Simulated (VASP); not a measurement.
Here is the system:

```xyz
4
Lattice="3.7500 0.0000 0.0000 0.0000 3.7500 0.0000 0.0000 0.0000 3.7500" Properties=species:S:1:pos:R:3 pbc="T T T"
Cu     0.0000     1.8750     1.8750
Cu     1.8750     0.0000     1.8750
Cu     1.8750     1.8750     0.0000
Au     0.0000     0.0000     0.0000
```
Cell charge +0.5.

The numbers are results of PBE GGA, VASP's PBE PAW potentials (set 64) (plane waves; VASP), not measurements. Numerical set-up: NELECT = 43.5, 400 eV cut-off, 7×7×7 Γ-centred mesh, Gaussian smearing of 0.050 eV, potentials Cu Au.

The cell is charged, with a uniform compensating background.

Q: Give the stress tensor in GPa (positive for a compressed cell).

A: 
```
-17.07    0.00    0.00
  0.00  -17.07    0.00
  0.00    0.00  -17.07
```
The pressure is its mean diagonal, -17.07 GPa.

The compound is Cu3Au in the L1_2 structure. The cell was not relaxed at this level. The run is one of a series of settings (ISMEAR = 0, NELECT = 43.5, SIGMA = 0.05 against the base run), some of them coarse on purpose.
